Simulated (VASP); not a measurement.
All values below come from PBE GGA, VASP's PBE PAW potentials (set 64) (plane waves; VASP).

VASP input:

INCAR:
```
! general
SYSTEM  = DyScO3
PREC    = Accurate
ENCUT   = 240   ! plane-wave cut-off (eV)
LREAL   = Auto   ! projection in real space or not
LASPH   = T   ! aspherical one-centre terms

! electronic loop
EDIFF   = 1E-6   ! SCF stop (eV)
NELM    = 100   ! most electronic steps
ALGO    = Normal   ! blocked Davidson
LMAXMIX = 6   ! l cut-off of mixed one-centre charges

! smearing
ISMEAR  = -1
SIGMA   = 0.01   ! width (eV)

! functional
GGA     = PE

! spin
ISPIN   = 2   ! spin-polarised

! ions
ISIF    = 2   ! forces and stress, cell fixed

! output
LWAVE   = F
LCHARG  = F
LORBIT  = 11   ! lm-projected
```

**POSCAR**
```
DyScO3
1
    5.8053180000     0.0000000000     0.0000000000
    0.0000000000     8.0681320000     0.0000000000
    0.0000000000     0.0000000000     5.5082070000
Dy Sc O
4 4 12
Direct
  0.0621500000   0.7500000000   0.9798800000
  0.9378500000   0.2500000000   0.0201200000
  0.4378500000   0.2500000000   0.4798800000
  0.5621500000   0.7500000000   0.5201200000
  0.5000000000   0.5000000000   0.0000000000
  0.0000000000   0.5000000000   0.5000000000
  0.0000000000   0.0000000000   0.5000000000
  0.5000000000   0.0000000000   0.0000000000
  0.3063600000   0.5683900000   0.6910500000
  0.6936400000   0.4316100000   0.3089500000
  0.1936400000   0.4316100000   0.1910500000
  0.8063600000   0.5683900000   0.8089500000
  0.8063600000   0.9316100000   0.8089500000
  0.1936400000   0.0683900000   0.1910500000
  0.6936400000   0.0683900000   0.3089500000
  0.3063600000   0.9316100000   0.6910500000
  0.5573700000   0.2500000000   0.8693000000
  0.4426300000   0.7500000000   0.1307000000
  0.9426300000   0.7500000000   0.3693000000
  0.0573700000   0.2500000000   0.6307000000
```

**KPOINTS**
```
K-points
0
gamma
3 2 3
0.5 0.5 0.5
```

POTCAR, in this order: Dy Sc_sv O (PBE.64 set). Program: vasp_std. The INCAR's line for the spin-polarised start is left out here.

What VASP printed:

OSZICAR:
```
...
DAV:  12    -0.187767318114E+03   -0.23656E+00   -0.32720E-01  3144   0.546E+00    0.185E+01
DAV:  13    -0.187957672007E+03   -0.19035E+00   -0.45234E-01  2616   0.514E+00    0.174E+01
DAV:  14    -0.187856213823E+03    0.10146E+00   -0.73073E-02  2968   0.281E+00    0.130E+01
DAV:  15    -0.187811756690E+03    0.44457E-01   -0.13079E-01  2472   0.155E+00    0.135E+01
DAV:  16    -0.187815606739E+03   -0.38500E-02   -0.32367E-02  3640   0.488E-01    0.137E+01
DAV:  17    -0.187865390722E+03   -0.49784E-01   -0.34100E-03  2744   0.146E+00    0.133E+01
DAV:  18    -0.187827979943E+03    0.37411E-01   -0.41725E-02  2992   0.527E+00    0.128E+01
DAV:  19    -0.188144609935E+03   -0.31663E+00   -0.95555E-02  3000   0.735E+00    0.173E+01
DAV:  20    -0.188000939018E+03    0.14367E+00   -0.86064E-02  2632   0.265E+00    0.165E+01
DAV:  21    -0.187948921046E+03    0.52018E-01   -0.22923E-02  3144   0.116E+00    0.153E+01
DAV:  22    -0.187932062576E+03    0.16858E-01   -0.54654E-03  3048   0.108E+00    0.136E+01
DAV:  23    -0.187912363665E+03    0.19699E-01   -0.94713E-03  3432   0.218E+00    0.982E+00
DAV:  24    -0.187942257150E+03   -0.29893E-01   -0.14530E-02  2760   0.140E+00    0.891E+00
DAV:  25    -0.187946097878E+03   -0.38407E-02   -0.74066E-03  2648   0.210E+00    0.928E+00
DAV:  26    -0.187952308856E+03   -0.62110E-02   -0.67901E-03  2936   0.104E+00    0.940E+00
DAV:  27    -0.187950998956E+03    0.13099E-02   -0.59129E-03  2840   0.363E-01    0.967E+00
DAV:  28    -0.187947788837E+03    0.32101E-02   -0.17135E-03  2648   0.376E-01    0.970E+00
DAV:  29    -0.187948997072E+03   -0.12082E-02   -0.60752E-04  2736   0.377E-01    0.976E+00
DAV:  30    -0.187949352217E+03   -0.35515E-03   -0.70208E-04  3288   0.110E-01    0.950E+00
DAV:  31    -0.187952821229E+03   -0.34690E-02   -0.74448E-04  3112   0.576E-01    0.862E+00
DAV:  32    -0.187954724915E+03   -0.19037E-02   -0.15458E-03  2872   0.101E+00    0.831E+00
DAV:  33    -0.187957754371E+03   -0.30295E-02   -0.15959E-03  2960   0.440E-01    0.831E+00
DAV:  34    -0.187959521675E+03   -0.17673E-02   -0.73206E-04  2824   0.590E-01    0.834E+00
DAV:  35    -0.187957227678E+03    0.22940E-02   -0.19247E-03  3016   0.231E-01    0.820E+00
DAV:  36    -0.187955911557E+03    0.13161E-02   -0.82866E-04  3008   0.160E-01    0.822E+00
DAV:  37    -0.187956816203E+03   -0.90465E-03   -0.10281E-04  2904   0.185E-01    0.816E+00
DAV:  38    -0.187951354551E+03    0.54617E-02   -0.33006E-04  2224   0.452E-01    0.873E+00
DAV:  39    -0.187955256915E+03   -0.39024E-02   -0.10756E-03  2856   0.959E-01    0.695E+00
DAV:  40    -0.187958846427E+03   -0.35895E-02   -0.56201E-04  2656   0.259E-01    0.637E+00
DAV:  41    -0.187960633306E+03   -0.17869E-02   -0.37961E-04  3216   0.532E-01    0.543E+00
DAV:  42    -0.187961755632E+03   -0.11223E-02   -0.17383E-03  3064   0.116E+00    0.348E+00
DAV:  43    -0.187965757239E+03   -0.40016E-02   -0.16934E-03  3128   0.429E-01    0.287E+00
DAV:  44    -0.187965971853E+03   -0.21461E-03   -0.12549E-03  3032   0.180E-01    0.277E+00
DAV:  45    -0.187966630496E+03   -0.65864E-03   -0.20337E-04  3336   0.206E-01    0.232E+00
DAV:  46    -0.187967069124E+03   -0.43863E-03   -0.18332E-04  3440   0.265E-01    0.203E+00
DAV:  47    -0.187966893353E+03    0.17577E-03   -0.44336E-04  2400   0.844E-02    0.196E+00
DAV:  48    -0.187966872201E+03    0.21152E-04   -0.48227E-05  2616   0.109E-01    0.186E+00
DAV:  49    -0.187967900586E+03   -0.10284E-02   -0.15236E-04  2904   0.286E-01    0.143E+00
DAV:  50    -0.187968966829E+03   -0.10662E-02   -0.24405E-04  2800   0.369E-01    0.119E+00
DAV:  51    -0.187968262715E+03    0.70411E-03   -0.26685E-04  2616   0.392E-01    0.114E+00
DAV:  52    -0.187969592235E+03   -0.13295E-02   -0.20166E-04  2552   0.324E-01    0.784E-01
DAV:  53    -0.187969869201E+03   -0.27697E-03   -0.11436E-04  2688   0.204E-01    0.904E-01
DAV:  54    -0.187970341915E+03   -0.47271E-03   -0.93844E-05  3008   0.131E-01    0.109E+00
DAV:  55    -0.187970640182E+03   -0.29827E-03   -0.64396E-05  3416   0.941E-02    0.118E+00
DAV:  56    -0.187970054876E+03    0.58531E-03   -0.15430E-04  2664   0.166E-01    0.106E+00
DAV:  57    -0.187970223555E+03   -0.16868E-03   -0.61308E-05  2728   0.317E-02    0.102E+00
DAV:  58    -0.187970304319E+03   -0.80764E-04   -0.52015E-06  2048   0.455E-02    0.105E+00
DAV:  59    -0.187970420127E+03   -0.11581E-03   -0.21489E-05  2736   0.889E-02    0.108E+00
DAV:  60    -0.187970846090E+03   -0.42596E-03   -0.25172E-05  2898   0.136E-01    0.119E+00
DAV:  61    -0.187971105055E+03   -0.25896E-03   -0.17151E-05  2448   0.118E-01    0.116E+00
DAV:  62    -0.187971266530E+03   -0.16147E-03   -0.15428E-05  2768   0.618E-02    0.115E+00
DAV:  63    -0.187971134316E+03    0.13221E-03   -0.29160E-05  2586   0.381E-02    0.118E+00
DAV:  64    -0.187971292065E+03   -0.15775E-03   -0.82102E-06  1952   0.467E-02    0.116E+00
DAV:  65    -0.187971463683E+03   -0.17162E-03   -0.30618E-06  1520   0.531E-02    0.116E+00
DAV:  66    -0.187971768464E+03   -0.30478E-03   -0.11590E-05  2386   0.110E-01    0.115E+00
DAV:  67    -0.187972162339E+03   -0.39388E-03   -0.23239E-05  2224   0.160E-01    0.117E+00
DAV:  68    -0.187972532410E+03   -0.37007E-03   -0.24885E-05  2512   0.138E-01    0.117E+00
DAV:  69    -0.187972907773E+03   -0.37536E-03   -0.22336E-05  2258   0.155E-01    0.114E+00
DAV:  70    -0.187973314284E+03   -0.40651E-03   -0.70810E-05  2356   0.285E-01    0.108E+00
DAV:  71    -0.187973420626E+03   -0.10634E-03   -0.20641E-04  2324   0.486E-01    0.788E-01
DAV:  72    -0.187974653016E+03   -0.12324E-02   -0.21297E-04  3164   0.153E-01    0.647E-01
DAV:  73    -0.187974972294E+03   -0.31928E-03   -0.35005E-04  3136   0.513E-02    0.646E-01
DAV:  74    -0.187974952617E+03    0.19677E-04   -0.90627E-05  2224   0.366E-02    0.701E-01
DAV:  75    -0.187974608771E+03    0.34385E-03   -0.12724E-05  2244   0.120E-01    0.735E-01
DAV:  76    -0.187975014864E+03   -0.40609E-03   -0.42616E-05  2124   0.192E-01    0.612E-01
DAV:  77    -0.187974695861E+03    0.31900E-03   -0.26872E-05  2060   0.150E-01    0.616E-01
DAV:  78    -0.187975098314E+03   -0.40245E-03   -0.45241E-05  2052   0.216E-01    0.507E-01
DAV:  79    -0.187975228577E+03   -0.13026E-03   -0.10982E-05  2632   0.382E-02    0.456E-01
DAV:  80    -0.187975185261E+03    0.43316E-04   -0.83670E-06  2041   0.248E-02    0.474E-01
DAV:  81    -0.187974847314E+03    0.33795E-03   -0.27891E-04  2182   0.538E-01    0.291E-01
DAV:  82    -0.187975855984E+03   -0.10087E-02   -0.79199E-05  2294   0.845E-02    0.289E-01
DAV:  83    -0.187975818562E+03    0.37422E-04   -0.29627E-05  2864   0.248E-02    0.319E-01
DAV:  84    -0.187975460874E+03    0.35769E-03   -0.22015E-05  2221   0.144E-01    0.345E-01
DAV:  85    -0.187975458917E+03    0.19562E-05   -0.14256E-05  2986   0.685E-02    0.352E-01
DAV:  86    -0.187974486733E+03    0.97218E-03   -0.81342E-05  2604   0.301E-01    0.396E-01
DAV:  87    -0.187974961760E+03   -0.47503E-03   -0.72079E-05  3250   0.427E-02    0.409E-01
DAV:  88    -0.187975018487E+03   -0.56727E-04   -0.26334E-05  3160   0.224E-02    0.373E-01
DAV:  89    -0.187974259467E+03    0.75902E-03   -0.52246E-05  2756   0.227E-01    0.381E-01
DAV:  90    -0.187974949420E+03   -0.68995E-03   -0.61316E-05  2502   0.186E-01    0.300E-01
DAV:  91    -0.187975061539E+03   -0.11212E-03   -0.47218E-05  3416   0.696E-02    0.172E-01
DAV:  92    -0.187975111551E+03   -0.50012E-04   -0.18477E-05  3128   0.306E-02    0.165E-01
DAV:  93    -0.187975144713E+03   -0.33162E-04   -0.21444E-06  1608   0.219E-02    0.164E-01
DAV:  94    -0.187975262901E+03   -0.11819E-03   -0.56935E-06  1860   0.703E-02    0.150E-01
DAV:  95    -0.187975196425E+03    0.66477E-04   -0.10788E-05  2404   0.368E-02    0.161E-01
DAV:  96    -0.187975217377E+03   -0.20952E-04   -0.54878E-06  1725   0.141E-02    0.158E-01
DAV:  97    -0.187975120895E+03    0.96482E-04   -0.22970E-06  1500   0.427E-02    0.165E-01
DAV:  98    -0.187974916418E+03    0.20448E-03   -0.65670E-06  1852   0.852E-02    0.176E-01
DAV:  99    -0.187974852695E+03    0.63723E-04   -0.39693E-06  1632   0.501E-02    0.182E-01
DAV: 100    -0.187974821297E+03    0.31398E-04   -0.20082E-06  1489   0.325E-02
   1 F= -.18797482E+03 E0= -.18797482E+03  d E =-.109769E-06  mag=    20.0000
```

File OUTCAR:
```
------------------------ aborting loop EDIFF was not reached (unconverged)  ----------------------------
  FORCE on cell =-STRESS in cart. coord.  units (eV):
  Direction    XX          YY          ZZ          XY          YZ          ZX
  --------------------------------------------------------------------------------------
  Total     -157.0096194   -157.0004157   -155.4318301      0.0000000      0.0000000      0.0000000
  in kB     -975.0515597   -974.9944030   -965.2532688      0.0000000      0.0000000      0.0000000
  external PRESSURE =    -971.7664105 kB  Pullay stress =       0.0000000 kB
  volume of cell :      257.99
      direct lattice vectors                 reciprocal lattice vectors
     5.805318000  0.000000000  0.000000000     0.172255852  0.000000000  0.000000000
     0.000000000  8.068132000  0.000000000     0.000000000  0.123944427  0.000000000
     0.000000000  0.000000000  5.508207000     0.000000000  0.000000000  0.181547280
 POSITION                                       TOTAL-FORCE (eV/Angst)
 -----------------------------------------------------------------------------------
      0.36080      6.05110      5.39738         0.051917      0.000000      0.260776
      5.44452      2.01703      0.11083        -0.051917     -0.000000     -0.260776
      2.54186      2.01703      2.64328        -0.051917     -0.000000      0.260776
      3.26346      6.05110      2.86493         0.051917      0.000000     -0.260776
      2.90266      4.03407      0.00000        -0.000000      0.000000      0.000000
      0.00000      4.03407      2.75410        -0.000000      0.000000      0.000000
      0.00000      0.00000      2.75410        -0.000000      0.000000      0.000000
      2.90266      0.00000      0.00000        -0.000000      0.000000      0.000000
      1.77852      4.58585      3.80645        -0.035090     -0.109261      0.116922
      4.02680      3.48229      1.70176         0.035090      0.109261     -0.116922
      1.12414      3.48229      1.05234         0.035090      0.109261      0.116922
      4.68118      4.58585      4.45586        -0.035090     -0.109261     -0.116922
      4.68118      7.51635      4.45586        -0.035090      0.109261     -0.116922
      1.12414      0.55178      1.05234         0.035090     -0.109261      0.116922
      4.02680      0.55178      1.70176         0.035090     -0.109261     -0.116922
      1.77852      7.51635      3.80645        -0.035090      0.109261      0.116922
      3.23571      2.01703      4.78828         0.162378     -0.000000      0.234504
      2.56961      6.05110      0.71992        -0.162378      0.000000     -0.234504
      5.47227      6.05110      2.03418        -0.162378     -0.000000      0.234504
      0.33305      2.01703      3.47403         0.162378      0.000000     -0.234504
 -----------------------------------------------------------------------------------
    total drift:                                0.000000      0.000000      0.000000
  FREE ENERGIE OF THE ION-ELECTRON SYSTEM (eV)
  ---------------------------------------------------
  free  energy   TOTEN  =      -187.9748212974 eV

  energy  without entropy=     -187.9748211877  energy(sigma->0) =     -187.97482124

 total charge

# of ion       s       p       d       f       tot
--------------------------------------------------
    1        2.082   5.981   0.548   9.135  17.746
    2        2.082   5.981   0.548   9.135  17.746
    3        2.082   5.981   0.548   9.135  17.746
    4        2.082   5.981   0.548   9.135  17.746
    5        2.207   6.253   1.038   0.000   9.498
    6        2.207   6.253   1.038   0.000   9.498
    7        2.207   6.253   1.038   0.000   9.498
    8        2.207   6.253   1.038   0.000   9.498
    9        1.768   3.600   0.000   0.000   5.368
   10        1.768   3.600   0.000   0.000   5.368
   11        1.768   3.600   0.000   0.000   5.368
   12        1.768   3.600   0.000   0.000   5.368
   13        1.768   3.600   0.000   0.000   5.368
   14        1.768   3.600   0.000   0.000   5.368
   15        1.768   3.600   0.000   0.000   5.368
   16        1.768   3.600   0.000   0.000   5.368
   17        1.769   3.610   0.000   0.000   5.379
   18        1.769   3.610   0.000   0.000   5.379
   19        1.769   3.610   0.000   0.000   5.379
   20        1.769   3.610   0.000   0.000   5.379
--------------------------------------------------
tot         38.380  92.176   6.345  36.539 173.439

 magnetization (x)

# of ion       s       p       d       f       tot
--------------------------------------------------
    1        0.005  -0.052   0.028   4.874   4.854
    2        0.005  -0.052   0.028   4.874   4.854
    3        0.005  -0.052   0.028   4.874   4.854
    4        0.005  -0.052   0.028   4.874   4.854
    5        0.000   0.000  -0.002   0.000  -0.002
    6        0.000   0.000  -0.002   0.000  -0.002
    7        0.000   0.000  -0.002   0.000  -0.002
    8        0.000   0.000  -0.002   0.000  -0.002
    9        0.000   0.015   0.000   0.000   0.015
   10        0.000   0.015   0.000   0.000   0.015
   11        0.000   0.015   0.000   0.000   0.015
   12        0.000   0.015   0.000   0.000   0.015
   13        0.000   0.015   0.000   0.000   0.015
   14        0.000   0.015   0.000   0.000   0.015
   15        0.000   0.015   0.000   0.000   0.015
   16        0.000   0.015   0.000   0.000   0.015
   17        0.000   0.024   0.000   0.000   0.024
   18        0.000   0.024   0.000   0.000   0.024
   19        0.000   0.024   0.000   0.000   0.024
   20        0.000   0.024   0.000   0.000   0.024
--------------------------------------------------
tot          0.021   0.005   0.105  19.495  19.626
```
(Selected blocks of OUTCAR.)

**stdout**
```
...
DAV:  81    -0.187974847314E+03    0.33795E-03   -0.27891E-04  2182   0.538E-01    0.291E-01
DAV:  82    -0.187975855984E+03   -0.10087E-02   -0.79199E-05  2294   0.845E-02    0.289E-01
DAV:  83    -0.187975818562E+03    0.37422E-04   -0.29627E-05  2864   0.248E-02    0.319E-01
DAV:  84    -0.187975460874E+03    0.35769E-03   -0.22015E-05  2221   0.144E-01    0.345E-01
DAV:  85    -0.187975458917E+03    0.19562E-05   -0.14256E-05  2986   0.685E-02    0.352E-01
DAV:  86    -0.187974486733E+03    0.97218E-03   -0.81342E-05  2604   0.301E-01    0.396E-01
DAV:  87    -0.187974961760E+03   -0.47503E-03   -0.72079E-05  3250   0.427E-02    0.409E-01
DAV:  88    -0.187975018487E+03   -0.56727E-04   -0.26334E-05  3160   0.224E-02    0.373E-01
DAV:  89    -0.187974259467E+03    0.75902E-03   -0.52246E-05  2756   0.227E-01    0.381E-01
DAV:  90    -0.187974949420E+03   -0.68995E-03   -0.61316E-05  2502   0.186E-01    0.300E-01
DAV:  91    -0.187975061539E+03   -0.11212E-03   -0.47218E-05  3416   0.696E-02    0.172E-01
DAV:  92    -0.187975111551E+03   -0.50012E-04   -0.18477E-05  3128   0.306E-02    0.165E-01
DAV:  93    -0.187975144713E+03   -0.33162E-04   -0.21444E-06  1608   0.219E-02    0.164E-01
DAV:  94    -0.187975262901E+03   -0.11819E-03   -0.56935E-06  1860   0.703E-02    0.150E-01
DAV:  95    -0.187975196425E+03    0.66477E-04   -0.10788E-05  2404   0.368E-02    0.161E-01
DAV:  96    -0.187975217377E+03   -0.20952E-04   -0.54878E-06  1725   0.141E-02    0.158E-01
DAV:  97    -0.187975120895E+03    0.96482E-04   -0.22970E-06  1500   0.427E-02    0.165E-01
DAV:  98    -0.187974916418E+03    0.20448E-03   -0.65670E-06  1852   0.852E-02    0.176E-01
DAV:  99    -0.187974852695E+03    0.63723E-04   -0.39693E-06  1632   0.501E-02    0.182E-01
DAV: 100    -0.187974821297E+03    0.31398E-04   -0.20082E-06  1489   0.325E-02

 -----------------------------------------------------------------------------
|                                                                             |
|           W    W    AA    RRRRR   N    N  II  N    N   GGGG   !!!           |
|           W    W   A  A   R    R  NN   N  II  NN   N  G    G  !!!           |
|           W    W  A    A  R    R  N N  N  II  N N  N  G       !!!           |
|           W WW W  AAAAAA  RRRRR   N  N N  II  N  N N  G  GGG   !            |
|           WW  WW  A    A  R   R   N   NN  II  N   NN  G    G                |
|           W    W  A    A  R    R  N    N  II  N    N   GGGG   !!!           |
|                                                                             |
|     The electronic self-consistency was not achieved in the given           |
|     number of steps (NELM). The forces and other quantities evaluated       |
|     might not be reliable so examine the results carefully. If you find     |
|     spurious results, we suggest increasing NELM, if you were close to      |
|     convergence or switching to a different ALGO or adjusting the           |
|     density mixing parameters otherwise.                                    |
|                                                                             |
 -----------------------------------------------------------------------------

   1 F= -.18797482E+03 E0= -.18797482E+03  d E =-.109769E-06  mag=    20.0000
```

The run did not converge; its last values are not results.

At this cut-off the stress carries a Pulay error, which pulls relaxed volumes low. The run has a spin-polarised start. Other spin orders were not tried in this run.

The structure comes from a computed database's DyScO3 entry; how it stands against other phases isn't given here. The cell was not relaxed at this level. The run is one of a series of settings (ENCUT = 240 against the base run), some of them coarse on purpose.
